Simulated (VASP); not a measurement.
# ZnBr2 (R-3m) in VASP: single point with r2SCAN

Aim: the single point of ZnBr2 with r2SCAN.

All numbers are computed with VASP 6.6.1; they aren't measurements. Logs are shortened: lines on timing, memory, paths and dates and some standing lists are left out, and cuts for length are marked.

## Step 1: The cell of the first run

The structure is trigonal, space group R-3m (No. 166). Conventional cell: a = 3.915 Å, b = 3.915 Å, c = 17.755 Å, α = 90.00°, β = 90.00°, γ = 120.00°. Within 3.6 Å of Zn (site symmetry -3m) lie 6 Br at 2.70 Å. Br (site symmetry 3m) has 3 Zn at 2.70 Å within 3.6 Å.

## Step 2: Single point, r2SCAN

POSCAR reads:

```
ZnBr2
1.0
    3.9150780000      0.0000000000      0.0000000000
   -1.9575390000      3.3905600000      0.0000000000
   -1.9575390000      1.1301870000      5.9183780000
Zn Br
1 2
Direct
    0.0000000000      0.0000000000      0.0000000000
    0.2500000000      0.7500000000      0.7500000000
    0.7500000000      0.2500000000      0.2500000000
```

INCAR.step1 reads:

```
SYSTEM = ZnBr2
  PREC = Accurate
  ENCUT = 520
  ISMEAR = -1
  SIGMA = 0.1
  LREAL = .FALSE.
  LASPH = .TRUE.
  NELM = 60
  NBANDS = 20
  GGA = PE
  ALGO = Normal
  EDIFF = 1E-4
  LWAVE = .TRUE.
  LCHARG = .FALSE.
```

INCAR.step2 reads:

```
SYSTEM = ZnBr2
  PREC = Accurate
  ENCUT = 520
  EDIFF = 1E-6
  ISMEAR = -1
  SIGMA = 0.1
  LREAL = .FALSE.
  LASPH = .TRUE.
  NELM = 60
  ALGO = Normal
  ISIF = 2
  LWAVE = .FALSE.
  LCHARG = .FALSE.
  METAGGA = R2SCAN
  LMIXTAU = .TRUE.
  NBANDS = 20
  ISTART = 1
```

KPOINTS reads:

```
regular mesh
0
G
  8 8 8
  0 0 0
```

Potentials or basis: VASP PAW PBE potentials, release 64 (Zn, Br).

The run is started by

```console
cat potpaw_PBE.64/Zn/POTCAR potpaw_PBE.64/Br/POTCAR > POTCAR
cp INCAR.step1 INCAR
mpirun -np 1 vasp_std > vasp.out
cp INCAR.step2 INCAR
mpirun -np 1 vasp_std > vasp.out
```

OUTCAR:

```text
SYSTEM = ZnBr2
   PREC = Accurate
   ENCUT = 520
   EDIFF = 1E-6
   ISMEAR = -1
   LREAL = .FALSE.
   LASPH = .TRUE.
   NELM = 60
   ISIF = 2
   METAGGA = R2SCAN
   ISTART = 1

 ion  position               nearest neighbor table
   1  0.000  0.000  0.000-   3 2.70   2 2.70   3 2.70   2 2.70   3 2.70   2 2.70
   2  0.250  0.750  0.750-   1 2.70   1 2.70   1 2.70
   3  0.750  0.250  0.250-   1 2.70   1 2.70   1 2.70

  LATTYP: Found a trigonal (rhomboedric) cell.
 ALAT       =     6.3353361592
 COS(alpha) =     0.8090533190

  Lattice vectors:

 A1 = (   0.0000000000,  -2.2603730000,   5.9183780000)
 A2 = (   1.9575390000,   1.1301870000,   5.9183780000)
 A3 = (  -1.9575390000,   1.1301870000,   5.9183780000)

Analysis of symmetry for initial positions (statically):
=====================================================================
 Subroutine PRICEL returns:
 Original cell was already a primitive cell.

 Routine SETGRP: Setting up the symmetry group for a
 trigonal (rhombohedral) supercell.

 Subroutine GETGRP returns: Found 12 space group operations
 (whereof 12 operations were pure point group operations)
 out of a pool of 12 trial point group operations.

The static configuration has the point symmetry D_3d.

Analysis of symmetry for dynamics (positions and initial velocities):
=====================================================================
 Subroutine PRICEL returns:
 Original cell was already a primitive cell.

 Routine SETGRP: Setting up the symmetry group for a
 trigonal (rhombohedral) supercell.

 Subroutine GETGRP returns: Found 12 space group operations
 (whereof 12 operations were pure point group operations)
 out of a pool of 12 trial point group operations.

The dynamic configuration has the point symmetry D_3d.

 Subroutine INISYM returns: Found 12 space group operations
 (whereof 12 operations are pure point group operations),
 and found     1 'primitive' translations

----------------------------------------------------------------------------------------

                                     Primitive cell

  volume of cell :      78.5624

  direct lattice vectors                    reciprocal lattice vectors
     3.915078000  0.000000000  0.000000000     0.255422753  0.147468265  0.056321729
    -1.957539000  3.390560000  0.000000000     0.000000000  0.294936530 -0.056321754
    -1.957539000  1.130187000  5.918378000     0.000000000  0.000000000  0.168965213

  length of vectors
     3.915078000  3.915080593  6.335335803     0.300266230  0.300266043  0.168965213

  position of ions in fractional coordinates (direct lattice)
     0.000000000  0.000000000  0.000000000
     0.250000000  0.750000000  0.750000000
     0.750000000  0.250000000  0.250000000

  ion indices of the primitive-cell ions
   primitive index   ion index
                 1           1
                 2           2
                 3           3

----------------------------------------------------------------------------------------

 KPOINTS: regular mesh

Automatic generation of k-mesh.
 Grid dimensions read from file:
 generate k-points for:    8    8    8

 Generating k-lattice:

  Cartesian coordinates                     Fractional coordinates (reciprocal lattice)
     0.031927844  0.018433533  0.007040216     0.125000000  0.000000000  0.000000000
     0.000000000  0.036867066 -0.007040219     0.000000000  0.125000000  0.000000000
     0.000000000  0.000000000  0.021120652     0.000000000  0.000000000  0.125000000

  Length of vectors
     0.037533279  0.037533255  0.021120652

  Shift w.r.t. Gamma in fractional coordinates (k-lattice)
     0.000000000  0.000000000  0.000000000

 Subroutine IBZKPT returns following result:
 ===========================================

 Found     65 irreducible k-points:

 Following reciprocal coordinates:
            Coordinates               Weight
  0.000000  0.000000  0.000000      1.000000
  0.125000  0.000000  0.000000      6.000000
  0.250000  0.000000  0.000000      6.000000
  0.375000  0.000000  0.000000      6.000000
  0.500000  0.000000  0.000000      3.000000
  0.125000  0.125000  0.000000      6.000000
[... 16 lines left out ...]
  0.125000  0.000000  0.125000      6.000000
  0.250000  0.000000  0.125000      6.000000
 [... further k-points ...]
   k-points           NKPTS =     65   k-points in BZ     NKDIM =     65   number of bands    NBANDS=     20
   number of dos      NEDOS =    301   number of ions     NIONS =      3
   total plane-waves  NPLWV =  43200
   dimension x,y,z NGX =    30 NGY =   30 NGZ =   48
   dimension x,y,z NGXF=    60 NGYF=   60 NGZF=   96
   ions per type =               1   2
   NGX,Y,Z   is equivalent  to a cutoff of  12.74, 12.74, 12.60 a.u.
   NGXF,Y,Z  is equivalent  to a cutoff of  25.48, 25.48, 25.19 a.u.
 SYSTEM =  ZnBr2
   PREC   = accura    normal or accurate (medium, high low for compatibility)
   ISTART =      1    job   : 0-new  1-cont  2-samecut
   ICHARG =      0    charge: 1-file 2-atom 10-const
   ISPIN  =      1    spin polarized calculation?
   LNONCOLLINEAR =      F non collinear calculations
   LSORBIT =      F    spin-orbit coupling
   LASPH  =      T    aspherical Exc in radial PAW
   ENCUT  =  520.0 eV  38.22 Ry    6.18 a.u.   7.28  7.28 11.78*2*pi/ulx,y,z
   NELM   =     60;   NELMIN=  2; NELMDL=  0     # of ELM steps
   EDIFF  = 0.1E-05   stopping-criterion for ELM
   LREAL  =      F    real-space projection
   EDIFFG = 0.1E-04   stopping-criterion for IOM
   NSW    =      0    number of steps for IOM
   IBRION =     -1    ionic relax: 0-MD 1-quasi-New 2-CG
   NFREE  =      0    steps in history (QN), initial steepest desc. (CG)
   ISIF   =      2    stress and relaxation
   ISYM   =      2    0-nonsym 1-usesym 2-fastsym
   POTIM  = 0.5000    time-step for ionic-motion
   TEBEG  =    0.0;   TEEND  =   0.0 temperature during run
   PSTRESS=    0.0 pullay stress
   NELECT =      26.0000    total number of electrons
   NUPDOWN=      -1.0000    fix difference up-down
   EMIN   =  10.00;   EMAX   =-10.00  energy-range for DOS
   EFERMI =   0.00;   METHOD = LEGACY
   ISMEAR =    -1;   SIGMA  =   0.10  broadening in eV -4-tet -1-fermi 0-gaus
   EFERMI_NEDOS =   21; number of points for ismear=-14 and -15
   IALGO  =     38    algorithm
   IMIX   =      4    mixing-type and parameters
     AMIX     =   0.40;   BMIX     =  1.00
     AMIX_MAG =   1.60;   BMIX_MAG =  1.00
  volume/ion in A,a.u.               =      26.19       176.72
  Fermi-wavevector in a.u.,A,eV,Ry     =   1.132386  2.139899 17.446719  1.282298
  Thomas-Fermi vector in A             =   2.269087
   LORBIT       =      0    0 simple, 1 ext, 2 COOP (PROOUT), +10 PAW based schemes
   METAGGA = R2SCAN    functional components
   LHFCALC =     F    Hartree Fock is set to
   AEXX    =    0.0000 exact exchange contribution
   IVDW    =     0    specifies the selected vdW correction
   LEPSILON=     F    determine dielectric tensor
   LRPA    =     F    only Hartree local field effects (RPA)
 non-spin polarized calculation
  energy-cutoff  :      520.00
  volume of cell :       78.56
 maximum number of plane-waves:      2152
 NGX is ok and might be reduce to    30
   NGX = 15   NGY = 15   NGZ = 23

 number of electron      26.0000007 magnetization

 Free energy of the ion-electron system (eV)
  ---------------------------------------------------
  ext. energy  EPLUGINS =         0.00000000
  ---------------------------------------------------
  free energy    TOTEN  =       -38.20867797 eV

  energy without entropy =      -38.20867793  energy(sigma->0) =      -38.20867795

 E-fermi :   1.5287     XC(G=0):  -9.3555

 val. band max:       -0.1458000072   @ k =   0.0000   0.0000   0.0000
 cond. band min:       2.9305201274   @ k =   0.0000   0.0000   0.0000
 fundamental gap:      3.0763201346
 Fermi energy:         1.5287285508

 k-point     1 :       0.0000    0.0000    0.0000
  band No.  band energies     occupation
      1     -14.8152      2.00000
      2     -13.9642      2.00000
      3      -5.9954      2.00000
      4      -5.9946      2.00000
      5      -5.9269      2.00000
      6      -5.7468      2.00000
[... 12 lines left out ...]
     19      10.7977      0.00000
     20      10.7977      0.00000

 k-point     2 :       0.1250    0.0000    0.0000
  band No.  band energies     occupation
      1     -14.7363      2.00000
      2     -13.9501      2.00000
      3      -5.9833      2.00000
      4      -5.9762      2.00000
      5      -5.8933      2.00000
      6      -5.7558      2.00000
[... 12 lines left out ...]
     19      11.0863      0.00000
     20      11.2132      0.00000

 k-point     3 :       0.2500    0.0000    0.0000
  band No.  band energies     occupation
      1     -14.5270      2.00000
      2     -13.9258      2.00000
      3      -5.9624      2.00000
      4      -5.9324      2.00000
      5      -5.8144      2.00000
      6      -5.7846      2.00000
[... 12 lines left out ...]
     19      10.4624      0.00000
     20      11.7255      0.00000

 k-point     4 :       0.3750    0.0000    0.0000
  band No.  band energies     occupation
      1     -14.2645      2.00000
      2     -13.9398      2.00000
      3      -5.9550      2.00000
      4      -5.8886      2.00000
      5      -5.8335      2.00000
      6      -5.7351      2.00000
[... 12 lines left out ...]
     19      10.3395      0.00000
     20      11.6486      0.00000

 k-point     5 :       0.5000    0.0000    0.0000
  band No.  band energies     occupation
      1     -14.0564      2.00000
      2     -14.0400      2.00000
      3      -5.9558      2.00000
      4      -5.8934      2.00000
      5      -5.8429      2.00000
      6      -5.6991      2.00000
[... 12 lines left out ...]
     19      10.9155      0.00000
     20      11.7971      0.00000
[... 353 lines left out ...]
      6      -5.7065      2.00000
[... 12 lines left out ...]
     19      10.9391      0.00000
     20      13.6291      0.00000

 k-point    22 :       0.0000    0.0000    0.1250
  band No.  band energies     occupation
      1     -14.7909      2.00000
      2     -13.9971      2.00000
      3      -5.9948      2.00000
      4      -5.9940      2.00000
      5      -5.9156      2.00000
      6      -5.7468      2.00000
[... 12 lines left out ...]
     19      10.8747      0.00000
     20      10.8747      0.00000

 k-point    23 :       0.1250    0.0000    0.1250
  band No.  band energies     occupation
      1     -14.6981      2.00000
      2     -14.0001      2.00000
      3      -5.9828      2.00000
      4      -5.9819      2.00000
      5      -5.8766      2.00000
      6      -5.7557      2.00000
[... 12 lines left out ...]
     19      10.9200      0.00000
     20      11.2990      0.00000

 k-point    24 :       0.2500    0.0000    0.1250
  band No.  band energies     occupation
      1     -14.4812      2.00000
      2     -13.9809      2.00000
      3      -5.9610      2.00000
      4      -5.9498      2.00000
      5      -5.8045      2.00000
      6      -5.7842      2.00000
[... 12 lines left out ...]
     19       9.9172      0.00000
     20      11.1441      0.00000

 [... further k-points ...]

------------------------ aborting loop because EDIFF is reached ----------------------------------------

  FORCE on cell =-STRESS in cart. coord.  units (eV):
  Direction    XX          YY          ZZ          XY          YZ          ZX
  --------------------------------------------------------------------------------------
  -------------------------------------------------------------------------------------
  Total       -2.0150450     -2.0150485     -0.5346038      0.0000000     -0.0000000      0.0000000
  in kB      -41.0942230    -41.0942956    -10.9025494      0.0000000     -0.0000006      0.0000000
  external PRESSURE =     -31.0303560 kB  Pullay stress =       0.0000000 kB

 VOLUME and BASIS-vectors are now :
 -----------------------------------------------------------------------------
  energy-cutoff  :      520.00
  volume of cell :       78.56
      direct lattice vectors                 reciprocal lattice vectors
     3.915078000  0.000000000  0.000000000     0.255422753  0.147468265  0.056321729
    -1.957539000  3.390560000  0.000000000     0.000000000  0.294936530 -0.056321754
    -1.957539000  1.130187000  5.918378000     0.000000000  0.000000000  0.168965213

 POSITION                                       TOTAL-FORCE (eV/Angst)
 -----------------------------------------------------------------------------------
      0.00000      0.00000      0.00000         0.000000      0.000000      0.000000
     -1.95754      3.39056      4.43878         0.000000      0.000000      0.570678
      1.95754      1.13019      1.47959        -0.000000     -0.000000     -0.570678
 -----------------------------------------------------------------------------------
    total drift:                               -0.000000      0.000000      0.000000

  FREE ENERGIE OF THE ION-ELECTRON SYSTEM (eV)
  ---------------------------------------------------
  free  energy   TOTEN  =       -38.2086779689 eV

  energy  without entropy=      -38.2086779331  energy(sigma->0) =      -38.20867795
```

Wall time 5.4 min (1 thread of Intel Xeon 6975P-C, shared host); peak memory 0.27 GiB.

Results:

| Quantity | Value |
| --- | --- |
| Free energy | -38.2087 eV |
| Pressure | -3.1 GPa |
| Largest force | 0.571 eV/Å |
| Band gap on the k mesh | 3.08 eV, direct |

Forces in eV/Å, atoms in the order of the input:
```
Zn   0.000  0.000  0.000
Br   0.000  0.000  0.571
Br   0.000  0.000 -0.571
```

Stress tensor (GPa, compression positive):
```
-4.11  0.00  0.00
 0.00 -4.11  0.00
 0.00  0.00 -1.09
```

Levels at points of the mesh, in eV from the valence-band top:
```
           k point  band 9  band 10  band 11  band 12  band 13  band 14  band 15  band 16  band 17  band 18
(0.00, 0.00, 0.00)   -0.55    -0.55    -0.54    -0.54     0.00     3.08     5.69     7.89     7.89    10.59
(0.50, 0.00, 0.00)   -3.08    -1.87    -1.61    -1.17    -0.72     3.94     6.87     9.04     9.34     9.39
(0.50, 0.50, 0.00)   -3.48    -1.90    -1.32    -0.32    -0.14     3.20     6.33     7.90     8.55     9.28
(0.00, 0.00, 0.50)   -1.63    -0.75    -0.75    -0.37    -0.37     4.33     5.87     8.17     8.17    10.35
```

Caveat: the PAW data sets were made with another functional, which shifts forces and pressure a little.
